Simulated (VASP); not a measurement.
Method: PBE GGA, VASP's PBE PAW potentials (set 64) (plane waves; VASP 6.6.1).

Input for VASP

POSCAR:
```
MgSe
1
   -0.0000000000     2.5662309077     2.5662309077
    2.5662309077     0.0000000000     2.5662309077
    2.5662309077     2.5662309077     0.0000000000
Mg Se
1 1
Direct
  0.0000000000   0.0000000000   0.0000000000
  0.5000000000   0.5000000000   0.5000000000
```

KPOINTS:
```
kpoints
0
gamma
  9 9 9
0 0 0
```

### INCAR
```
# general
SYSTEM   =  MgSe
PREC     =  Accurate
ENCUT    =  500
LREAL    =  .FALSE.   # projection in real space or not
LASPH    =  .TRUE.   # aspherical one-centre terms

# electronic loop
EDIFF    =  1E-6
NELM     =  100   # most electronic steps
ALGO     =  Normal   # blocked Davidson
LMAXMIX  =  4

# smearing
ISMEAR   =  0
SIGMA    =  0.05   # width (eV)

# functional
GGA      =  PE

# ions
IBRION   =  2
NSW      =  40   # most ionic steps
ISIF     =  3   # ions, shape and volume
EDIFFG   =  -0.02   # ionic stop
PSTRESS  =  200

# output
LWAVE    =  .FALSE.
LCHARG   =  .FALSE.
```

POTCAR, in this order: Mg Se (PBE.64 set). Program: vasp_std.

Task: Estimate the energy per atom (σ→0), without the pressure–volume term.

Result: 
| Item | Value |
|---|---|
| energy per atom (σ→0) | -3.541 eV/atom |

OSZICAR:
```
...
DAV:   6    -0.712161528132E+01    0.21031E+00   -0.38574E-01   584   0.316E+00    0.228E+00
DAV:   7    -0.708236268704E+01    0.39253E-01   -0.20874E-01   704   0.245E+00    0.103E+00
DAV:   8    -0.708254604656E+01   -0.18336E-03   -0.63994E-03   616   0.608E-01    0.195E-01
DAV:   9    -0.708253597953E+01    0.10067E-04   -0.71673E-05   848   0.745E-02    0.104E-01
DAV:  10    -0.708255142340E+01   -0.15444E-04   -0.65882E-05   696   0.527E-02    0.316E-02
DAV:  11    -0.708254780174E+01    0.36217E-05   -0.15084E-05   664   0.199E-02    0.853E-03
DAV:  12    -0.708254798611E+01   -0.18437E-06   -0.12114E-06   424   0.686E-03
   1 F= -.28632849E+01 E0= -.28632849E+01  d E =-.286328E+01
```

The compound is MgSe in the rock salt structure. It was relaxed first under an external pressure of 20 GPa. With PSTRESS set, F and E0 in the last line of OSZICAR include the pressure–volume term, so they are enthalpies per cell; the energy in the table leaves it out.
